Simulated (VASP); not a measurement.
Method: PBE GGA, VASP's PBE PAW potentials (set 64) (plane waves; VASP).

A VASP calculation is set up with these files.

**INCAR**
```
# general
SYSTEM = AlN(110) slab
PREC   = Normal
ENCUT  = 450   # plane-wave cut-off (eV)
LREAL  = Auto   # projection in real space or not
LASPH  = .TRUE.   # aspherical one-centre terms

# electronic loop
EDIFF  = 1E-5
NELM   = 100
NELMIN = 4
ALGO   = Normal

# smearing
ISMEAR = 0   # Gaussian
SIGMA  = 0.05   # width (eV)

# functional
GGA    = PE   # PBE

# ions
IBRION = 2   # conjugate gradients
NSW    = 50   # most ionic steps
ISIF   = 2   # forces and stress, cell fixed
EDIFFG = -0.03

# output
LWAVE  = .TRUE.
LCHARG = .FALSE.

# other
LDIPOL = .TRUE.
IDIPOL = 3
DIPOL  = 0.5 0.5 0.5
```

### KPOINTS
```
Automatic mesh
0
Gamma
4 4 1
0 0 0
```

**POSCAR**
```
AlN(110) slab
1
    5.0117898928     0.0000000000     0.0000000000
    0.0000000000     5.4217110744     0.0000000000
    0.0000000000     0.0000000000    24.4882338319
Al N
12 12
Direct
  0.0000000000   0.9166670000   0.6597820000
  0.5000000000   0.5833330000   0.6597820000
  0.0000000000   0.4166670000   0.5958690000
  0.5000000000   0.0833330000   0.5958690000
  0.0000000000   0.9166670000   0.5319560000
  0.5000000000   0.5833330000   0.5319560000
  0.0000000000   0.4166670000   0.4680440000
  0.5000000000   0.0833330000   0.4680440000
  0.0000000000   0.9166670000   0.4041310000
  0.5000000000   0.5833330000   0.4041310000
  0.0000000000   0.4166670000   0.3402180000
  0.5000000000   0.0833330000   0.3402180000
  0.3820000000   0.9166670000   0.6597820000
  0.8820000000   0.5833330000   0.6597820000
  0.3820000000   0.4166670000   0.5958690000
  0.8820000000   0.0833330000   0.5958690000
  0.3820000000   0.9166670000   0.5319560000
  0.8820000000   0.5833330000   0.5319560000
  0.3820000000   0.4166670000   0.4680440000
  0.8820000000   0.0833330000   0.4680440000
  0.3820000000   0.9166670000   0.4041310000
  0.8820000000   0.5833330000   0.4041310000
  0.3820000000   0.4166670000   0.3402180000
  0.8820000000   0.0833330000   0.3402180000
```

POTCAR, in this order: Al N (PBE.64 set). Program: vasp_std.

The run wrote:

OUTCAR:
```
 ion  position               nearest neighbor table
   1  0.000  0.917  0.660-  16 1.90  14 1.90  13 1.91   4 3.09   4 3.09   2 3.09   2 3.09   3 3.13
                             3 3.13   5 3.13
   2  0.500  0.583  0.660-  15 1.90  13 1.90  14 1.91   3 3.09   3 3.09   1 3.09   1 3.09   4 3.13
                             4 3.13   6 3.13
   3  0.000  0.417  0.596-  14 1.90  18 1.90  16 1.90  15 1.91   2 3.09   6 3.09   2 3.09   6 3.09
                             4 3.09   4 3.09   7 3.13   5 3.13   1 3.13   5 3.13   1 3.13
   4  0.500  0.083  0.596-  13 1.90  17 1.90  15 1.90  16 1.91   1 3.09   5 3.09   1 3.09   5 3.09
                             3 3.09   3 3.09   8 3.13   6 3.13   6 3.13   2 3.13   2 3.13
   5  0.000  0.917  0.532-  20 1.90  16 1.90  18 1.90  17 1.91   8 3.09   8 3.09   4 3.09   4 3.09
                             6 3.09   6 3.09   9 3.13   7 3.13   7 3.13   3 3.13   3 3.13   1 3.13
   6  0.500  0.583  0.532-  19 1.90  15 1.90  17 1.90  18 1.91   7 3.09   7 3.09   3 3.09   3 3.09
                             5 3.09   5 3.09  10 3.13   8 3.13   8 3.13   4 3.13   4 3.13   2 3.13
   7  0.000  0.417  0.468-  18 1.90  22 1.90  20 1.90  19 1.91   6 3.09   6 3.09  10 3.09  10 3.09
                             8 3.09   8 3.09   3 3.13   5 3.13   5 3.13   9 3.13   9 3.13  11 3.13
   8  0.500  0.083  0.468-  17 1.90  21 1.90  19 1.90  20 1.91   5 3.09   5 3.09   9 3.09   9 3.09
                             7 3.09   7 3.09   4 3.13   6 3.13   6 3.13  10 3.13  10 3.13  12 3.13
   9  0.000  0.917  0.404-  20 1.90  24 1.90  22 1.90  21 1.91   8 3.09  12 3.09   8 3.09  12 3.09
                            10 3.09  10 3.09   5 3.13  11 3.13  11 3.13   7 3.13   7 3.13
  10  0.500  0.583  0.404-  19 1.90  23 1.90  21 1.90  22 1.91   7 3.09  11 3.09   7 3.09  11 3.09
                             9 3.09   9 3.09   6 3.13  12 3.13   8 3.13  12 3.13   8 3.13
  11  0.000  0.417  0.340-  22 1.90  24 1.90  23 1.91  10 3.09  10 3.09  12 3.09  12 3.09   9 3.13
                             9 3.13   7 3.13
  12  0.500  0.083  0.340-  21 1.90  23 1.90  24 1.91   9 3.09   9 3.09  11 3.09  11 3.09  10 3.13
                            10 3.13   8 3.13
  13  0.382  0.917  0.660-   4 1.90   2 1.90   1 1.91
  14  0.882  0.583  0.660-   3 1.90   1 1.90   2 1.91
  15  0.382  0.417  0.596-   2 1.90   6 1.90   4 1.90   3 1.91
  16  0.882  0.083  0.596-   1 1.90   5 1.90   3 1.90   4 1.91
  17  0.382  0.917  0.532-   8 1.90   4 1.90   6 1.90   5 1.91
  18  0.882  0.583  0.532-   7 1.90   3 1.90   5 1.90   6 1.91
  19  0.382  0.417  0.468-   6 1.90  10 1.90   8 1.90   7 1.91
  20  0.882  0.083  0.468-   5 1.90   9 1.90   7 1.90   8 1.91
  21  0.382  0.917  0.404-   8 1.90  12 1.90  10 1.90   9 1.91
  22  0.882  0.583  0.404-   7 1.90  11 1.90   9 1.90  10 1.91
  23  0.382  0.417  0.340-  10 1.90  12 1.90  11 1.91
  24  0.882  0.083  0.340-   9 1.90  11 1.90  12 1.91
  LATTYP: Found a simple orthorhombic cell.
 ALAT       =     5.0117898928
 B/A-ratio  =     1.0817913740
 C/A-ratio  =     4.8861253875
 Subroutine PRICEL returns:
 Original cell was already a primitive cell.
 Subroutine GETGRP returns: Found  4 space group operations
The static configuration has the point symmetry C_1 .
 The point group associated with its full space group is C_2v.
The dynamic configuration has the point symmetry C_1 .
 Subroutine INISYM returns: Found  4 space group operations
 Subroutine IBZKPT returns following result:
 Found      9 irreducible k-points:

 Following reciprocal coordinates:
            Coordinates               Weight
  0.000000  0.000000  0.000000      1.000000
  0.250000  0.000000  0.000000      2.000000
  0.500000  0.000000  0.000000      1.000000
  0.000000  0.250000  0.000000      2.000000
  0.250000  0.250000  0.000000      4.000000
  0.500000  0.250000  0.000000      2.000000
  0.000000  0.500000  0.000000      1.000000
  0.250000  0.500000  0.000000      2.000000
  0.500000  0.500000  0.000000      1.000000
   k-points           NKPTS =      9   k-points in BZ     NKDIM =      9   number of bands    NBANDS=     61
   number of dos      NEDOS =    301   number of ions     NIONS =     24
   total plane-waves  NPLWV = 100352
   dimension x,y,z NGX =    28 NGY =   28 NGZ =  128
   dimension x,y,z NGXF=    56 NGYF=   56 NGZF=  256
   ions per type =              12  12
   PREC   = normal    normal or accurate (medium, high low for compatibility)
   ISTART =      0    job   : 0-new  1-cont  2-samecut
   ICHARG =      2    charge: 1-file 2-atom 10-const
   ISPIN  =      1    spin polarized calculation?
   LNONCOLLINEAR =      F non collinear calculations
   LSORBIT =      F    spin-orbit coupling
   INIWAV =      1    electr: 0-lowe 1-rand  2-diag
...
```

**OSZICAR**
```
...
DAV:   2    -0.171143703907E+03   -0.25543E-01   -0.34745E-01  1308   0.216E+00    0.491E-01
DAV:   3    -0.171138471923E+03    0.52320E-02   -0.95676E-03  1364   0.498E-01    0.303E-01
DAV:   4    -0.171136043839E+03    0.24281E-02   -0.12352E-02  1273   0.497E-01    0.109E-01
DAV:   5    -0.171136193332E+03   -0.14949E-03   -0.27167E-03  1298   0.224E-01    0.890E-02
DAV:   6    -0.171136202207E+03   -0.88748E-05   -0.39797E-04  1372   0.763E-02    0.458E-02
DAV:   7    -0.171136219399E+03   -0.17193E-04   -0.45892E-05  1172   0.326E-02    0.257E-02
DAV:   8    -0.171136231423E+03   -0.12024E-04   -0.21993E-05   898   0.237E-02    0.939E-03
DAV:   9    -0.171136246774E+03   -0.15351E-04   -0.28865E-05  1015   0.223E-02    0.488E-03
DAV:  10    -0.171136266906E+03   -0.20132E-04   -0.47086E-06   839   0.108E-02    0.391E-03
DAV:  11    -0.171136295434E+03   -0.28528E-04   -0.58374E-06   872   0.647E-03    0.240E-03
DAV:  12    -0.171136307610E+03   -0.12176E-04   -0.15048E-06   871   0.462E-03    0.125E-03
DAV:  13    -0.171136315003E+03   -0.73932E-05   -0.11590E-06   843   0.354E-03
   6 F= -.17113632E+03 E0= -.17113632E+03  d E =-.527864E-01
       N       E                     dE             d eps       ncg     rms          rms(c)
DAV:   1    -0.171136986148E+03   -0.67854E-03   -0.22527E-01  1153   0.206E+00    0.825E-02
DAV:   2    -0.171137316017E+03   -0.32987E-03   -0.45724E-03  1316   0.247E-01    0.564E-02
DAV:   3    -0.171137247312E+03    0.68705E-04   -0.12688E-04  1356   0.585E-02    0.348E-02
DAV:   4    -0.171137214541E+03    0.32771E-04   -0.18810E-04  1285   0.617E-02    0.126E-02
DAV:   5    -0.171137216302E+03   -0.17616E-05   -0.40673E-05  1028   0.282E-02
   7 F= -.17113722E+03 E0= -.17113722E+03  d E =-.536877E-01
       N       E                     dE             d eps       ncg     rms          rms(c)
DAV:   1    -0.171154306694E+03   -0.17092E-01   -0.33620E+00  1098   0.806E+00    0.333E-01
DAV:   2    -0.171159269319E+03   -0.49626E-02   -0.68681E-02  1332   0.960E-01    0.218E-01
DAV:   3    -0.171158433923E+03    0.83540E-03   -0.18043E-03  1327   0.204E-01    0.145E-01
DAV:   4    -0.171158042585E+03    0.39134E-03   -0.20913E-03  1275   0.212E-01    0.470E-02
DAV:   5    -0.171158092948E+03   -0.50364E-04   -0.58938E-04  1287   0.101E-01    0.330E-02
DAV:   6    -0.171158098851E+03   -0.59026E-05   -0.71502E-05  1308   0.358E-02
   8 F= -.17115810E+03 E0= -.17115810E+03  d E =-.208825E-01
       N       E                     dE             d eps       ncg     rms          rms(c)
DAV:   1    -0.171158098845E+03   -0.58969E-05   -0.87874E-04  1173   0.132E-01    0.732E-03
DAV:   2    -0.171158100557E+03   -0.17115E-05   -0.10465E-05   858   0.136E-02    0.573E-03
DAV:   3    -0.171158103013E+03   -0.24563E-05   -0.28307E-06   789   0.763E-03    0.244E-03
DAV:   4    -0.171158105772E+03   -0.27587E-05   -0.99841E-07   842   0.432E-03
   9 F= -.17115811E+03 E0= -.17115811E+03  d E =-.208895E-01
       N       E                     dE             d eps       ncg     rms          rms(c)
DAV:   1    -0.171164337985E+03   -0.62350E-02   -0.17936E+00  1108   0.592E+00    0.223E-01
DAV:   2    -0.171167150312E+03   -0.28123E-02   -0.35208E-02  1330   0.684E-01    0.144E-01
DAV:   3    -0.171166703182E+03    0.44713E-03   -0.75296E-04  1335   0.144E-01    0.916E-02
DAV:   4    -0.171166481568E+03    0.22161E-03   -0.13004E-03  1308   0.174E-01    0.304E-02
DAV:   5    -0.171166504346E+03   -0.22778E-04   -0.34299E-04  1287   0.801E-02    0.292E-02
DAV:   6    -0.171166503867E+03    0.47934E-06   -0.22022E-05   754   0.204E-02
  10 F= -.17116650E+03 E0= -.17116650E+03  d E =-.839809E-02
       N       E                     dE             d eps       ncg     rms          rms(c)
DAV:   1    -0.171167327108E+03   -0.82276E-03   -0.83210E-01  1098   0.403E+00    0.153E-01
DAV:   2    -0.171168665072E+03   -0.13380E-02   -0.16562E-02  1348   0.469E-01    0.995E-02
DAV:   3    -0.171168460009E+03    0.20506E-03   -0.35331E-04  1335   0.989E-02    0.637E-02
DAV:   4    -0.171168361715E+03    0.98295E-04   -0.62440E-04  1300   0.120E-01    0.220E-02
DAV:   5    -0.171168372409E+03   -0.10694E-04   -0.15789E-04  1255   0.549E-02    0.204E-02
DAV:   6    -0.171168373089E+03   -0.68031E-06   -0.12432E-05   741   0.153E-02
  11 F= -.17116837E+03 E0= -.17116837E+03  d E =-.102673E-01
       N       E                     dE             d eps       ncg     rms          rms(c)
DAV:   1    -0.171171890302E+03   -0.35179E-02   -0.13076E+00  1098   0.503E+00    0.191E-01
DAV:   2    -0.171173993137E+03   -0.21028E-02   -0.26064E-02  1290   0.587E-01    0.126E-01
DAV:   3    -0.171173650894E+03    0.34224E-03   -0.59422E-04  1335   0.131E-01    0.806E-02
DAV:   4    -0.171173458716E+03    0.19218E-03   -0.11122E-03  1319   0.172E-01    0.272E-02
DAV:   5    -0.171173487028E+03   -0.28312E-04   -0.34399E-04  1251   0.793E-02    0.273E-02
DAV:   6    -0.171173486062E+03    0.96605E-06   -0.14255E-05   788   0.165E-02
  12 F= -.17117349E+03 E0= -.17117349E+03  d E =-.511297E-02
       N       E                     dE             d eps       ncg     rms          rms(c)
DAV:   1    -0.171173751463E+03   -0.26444E-03   -0.16415E-01  1108   0.178E+00    0.690E-02
DAV:   2    -0.171174029348E+03   -0.27789E-03   -0.33640E-03  1319   0.210E-01    0.456E-02
DAV:   3    -0.171173987639E+03    0.41709E-04   -0.74861E-05  1284   0.473E-02    0.297E-02
DAV:   4    -0.171173967545E+03    0.20095E-04   -0.14667E-04  1296   0.617E-02    0.105E-02
DAV:   5    -0.171173971991E+03   -0.44462E-05   -0.41888E-05   983   0.282E-02
  13 F= -.17117397E+03 E0= -.17117397E+03  d E =-.559890E-02
       N       E                     dE             d eps       ncg     rms          rms(c)
DAV:   1    -0.171175352857E+03   -0.13853E-02   -0.27072E-01  1108   0.230E+00    0.910E-02
DAV:   2    -0.171175749914E+03   -0.39706E-03   -0.52367E-03  1287   0.266E-01    0.566E-02
DAV:   3    -0.171175684309E+03    0.65605E-04   -0.11952E-04  1332   0.583E-02    0.372E-02
DAV:   4    -0.171175655033E+03    0.29276E-04   -0.18221E-04  1314   0.669E-02    0.129E-02
DAV:   5    -0.171175660569E+03   -0.55366E-05   -0.50523E-05  1021   0.308E-02
  14 F= -.17117566E+03 E0= -.17117566E+03  d E =-.168858E-02
       N       E                     dE             d eps       ncg     rms          rms(c)
DAV:   1    -0.171175911088E+03   -0.25606E-03   -0.73166E-02  1108   0.120E+00    0.487E-02
DAV:   2    -0.171176022201E+03   -0.11111E-03   -0.14137E-03  1292   0.138E-01    0.292E-02
DAV:   3    -0.171176005595E+03    0.16606E-04   -0.31489E-05  1092   0.306E-02    0.190E-02
DAV:   4    -0.171175999885E+03    0.57101E-05   -0.55511E-05  1242   0.367E-02
  15 F= -.17117600E+03 E0= -.17117600E+03  d E =-.202789E-02
       N       E                     dE             d eps       ncg     rms          rms(c)
DAV:   1    -0.171176028444E+03   -0.22849E-04   -0.65641E-03  1108   0.357E-01    0.157E-02
DAV:   2    -0.171176037510E+03   -0.90663E-05   -0.11738E-04  1308   0.411E-02    0.946E-03
DAV:   3    -0.171176036357E+03    0.11528E-05   -0.32827E-06   756   0.102E-02    0.613E-03
DAV:   4    -0.171176036666E+03   -0.30922E-06   -0.57508E-06   823   0.122E-02
  16 F= -.17117604E+03 E0= -.17117604E+03  d E =-.206468E-02
       N       E                     dE             d eps       ncg     rms          rms(c)
DAV:   1    -0.171176558003E+03   -0.52165E-03   -0.86467E-02  1108   0.125E+00    0.563E-02
DAV:   2    -0.171176697804E+03   -0.13980E-03   -0.18321E-03  1295   0.157E-01    0.349E-02
DAV:   3    -0.171176676816E+03    0.20988E-04   -0.63920E-05  1290   0.381E-02    0.230E-02
DAV:   4    -0.171176668679E+03    0.81370E-05   -0.43067E-05  1143   0.272E-02
  17 F= -.17117667E+03 E0= -.17117667E+03  d E =-.632013E-03
```

OUTCAR:
```
------------------------ aborting loop because EDIFF is reached ----------------------------------------
  FORCE on cell =-STRESS in cart. coord.  units (eV):
  Direction    XX          YY          ZZ          XY          YZ          ZX
  --------------------------------------------------------------------------------------
  Total        1.6151841      1.6680482     -2.0542912      0.0000000      0.0000000      0.0000000
  in kB        3.8890713      4.0163588     -4.9463621      0.0000000      0.0000000      0.0000000
  external PRESSURE =       0.9863560 kB  Pullay stress =       0.0000000 kB
  volume of cell :      665.41
      direct lattice vectors                 reciprocal lattice vectors
     5.011789893  0.000000000  0.000000000     0.199529514  0.000000000  0.000000000
     0.000000000  5.421711074  0.000000000     0.000000000  0.184443617  0.000000000
     0.000000000  0.000000000 24.488233832     0.000000000  0.000000000  0.040835938
 POSITION                                       TOTAL-FORCE (eV/Angst)
 -----------------------------------------------------------------------------------
      0.09074      4.80056     15.96316         0.010270      0.020002     -0.018945
      2.59664      3.33200     15.96316         0.010270     -0.020002     -0.018945
      4.99530      2.24628     14.64629         0.007096      0.010941      0.001002
      2.48940      0.46458     14.64629         0.007096     -0.010941      0.001002
      5.00604      4.96399     13.01269        -0.006152      0.003648     -0.002815
      2.50015      3.16858     13.01269        -0.006152     -0.003648     -0.002815
      5.00604      2.25313     11.47554        -0.006152      0.003648      0.002815
      2.50015      0.45772     11.47554        -0.006152     -0.003648      0.002815
      4.99530      4.95713      9.84194         0.007096      0.010941     -0.001002
      2.48940      3.17543      9.84194         0.007096     -0.010941     -0.001002
      0.09074      2.08971      8.52507         0.010270      0.020002      0.018945
      2.59664      0.62115      8.52507         0.010270     -0.020002      0.018945
      1.86879      4.97464     16.15304        -0.004342     -0.004201     -0.025968
      4.37469      3.15792     16.15304        -0.004342      0.004201     -0.025968
      1.89598      2.25939     14.60158        -0.007702      0.001201     -0.002847
      4.40187      0.45147     14.60158        -0.007702     -0.001201     -0.002847
      1.91024      4.98071     13.03437         0.000830     -0.009772     -0.003028
      4.41613      3.15185     13.03437         0.000830      0.009772     -0.003028
      1.91024      2.26986     11.45386         0.000830     -0.009772      0.003028
      4.41613      0.44100     11.45386         0.000830      0.009772      0.003028
      1.89598      4.97024      9.88665        -0.007702      0.001201      0.002847
      4.40187      3.16232      9.88665        -0.007702     -0.001201      0.002847
      1.86879      2.26379      8.33519        -0.004342     -0.004201      0.025968
      4.37469      0.44707      8.33519        -0.004342      0.004201      0.025968
 -----------------------------------------------------------------------------------
    total drift:                               -0.060147     -0.000000      0.000015
  FREE ENERGIE OF THE ION-ELECTRON SYSTEM (eV)
  ---------------------------------------------------
  free  energy   TOTEN  =      -171.1766686793 eV

  energy  without entropy=     -171.1766686793  energy(sigma->0) =     -171.17666868

 reached required accuracy - stopping structural energy minimisation
```
(Selected blocks of OUTCAR.)

CONTCAR:
```
AlN(110) slab
   1.00000000000000
     5.0117898928000004    0.0000000000000000    0.0000000000000000
     0.0000000000000000    5.4217110744000001    0.0000000000000000
     0.0000000000000000    0.0000000000000000   24.4882338319000006
  Al              N
    12    12
Direct
     0.0181060408802092    0.8854332961622418    0.6518707453562199
     0.5181060408802093    0.6145667038377582    0.6518707453562199
     0.9967088821200137    0.4143113105940350    0.5980950901971210
     0.4967088821200136    0.0856886894059650    0.5980950901971210
     0.9988536925768406    0.9155760508671679    0.5313855379601133
     0.4988536925768406    0.5844239491328321    0.5313855379601133
     0.9988536925768406    0.4155760508671681    0.4686144620398865
     0.4988536925768406    0.0844239491328320    0.4686144620398865
     0.9967088821200137    0.9143113105940351    0.4019049098028790
     0.4967088821200136    0.5856886894059649    0.4019049098028790
     0.0181060408802092    0.3854332961622416    0.3481292546437802
     0.5181060408802093    0.1145667038377584    0.3481292546437802
     0.3728794145388789    0.9175410694080284    0.6596245170856274
     0.8728794145388791    0.5824589305919716    0.6596245170856274
     0.3783036904826481    0.4167298396585870    0.5962691773796573
     0.8783036904826483    0.0832701603414131    0.5962691773796573
     0.3811482794014031    0.9186607755522679    0.5322708519139261
     0.8811482794014033    0.5813392244477321    0.5322708519139261
     0.3811482794014031    0.4186607755522681    0.4677291480860737
     0.8811482794014033    0.0813392244477319    0.4677291480860737
     0.3783036904826481    0.9167298396585870    0.4037308226203428
     0.8783036904826483    0.5832701603414130    0.4037308226203428
     0.3728794145388789    0.4175410694080285    0.3403754829143729
     0.8728794145388791    0.0824589305919716    0.3403754829143729
```

File OUTCAR:
```
 val. band max:       -1.2581404274   @ k =   0.0000   0.0000   0.0000

 cond. band min:       1.7029629916   @ k =   0.0000   0.0000   0.0000


 Fermi energy:        -0.9783845681

 k-point     1 :       0.0000    0.0000    0.0000
  band No.  band energies     occupation
      1     -16.2842      2.00000
      2     -15.7436      2.00000
      3     -14.8258      2.00000
      4     -14.4700      2.00000
      5     -14.3548      2.00000
      6     -14.0732      2.00000
      7     -14.0364      2.00000
      8     -14.0349      2.00000
      9     -13.7985      2.00000
     10     -13.7838      2.00000
     11     -13.3897      2.00000
     12     -13.3727      2.00000
     13      -7.0926      2.00000
     14      -6.6059      2.00000
     15      -6.4343      2.00000
     16      -6.0714      2.00000
     17      -5.6108      2.00000
     18      -5.3710      2.00000
     19      -5.3018      2.00000
     20      -5.1959      2.00000
     21      -5.1348      2.00000
     22      -5.0702      2.00000
     23      -4.6231      2.00000
     24      -4.5412      2.00000
     25      -4.4860      2.00000
     26      -4.3539      2.00000
     27      -4.1646      2.00000
     28      -3.9972      2.00000
     29      -3.9935      2.00000
     30      -3.5077      2.00000
     31      -3.4469      2.00000
     32      -3.3258      2.00000
     33      -3.2580      2.00000
     34      -3.2255      2.00000
     35      -3.1370      2.00000
     36      -3.1018      2.00000
     37      -2.8601      2.00000
     38      -2.4004      2.00000
     39      -2.3478      2.00000
     40      -2.2979      2.00000
     41      -2.1398      2.00000
     42      -2.1395      2.00000
     43      -1.7379      2.00000
     44      -1.7238      2.00000
     45      -1.4572      2.00000
     46      -1.4078      2.00000
     47      -1.3471      2.00000
     48      -1.2581      2.00000
     49       1.7030      0.00000
     50       2.2178      0.00000
     51       2.9828      0.00000
...
```

At this cut-off the stress carries a Pulay error, which pulls relaxed volumes low.

The cell is a thin slab with vacuum, built from AlN (wurtzite): (110) face.
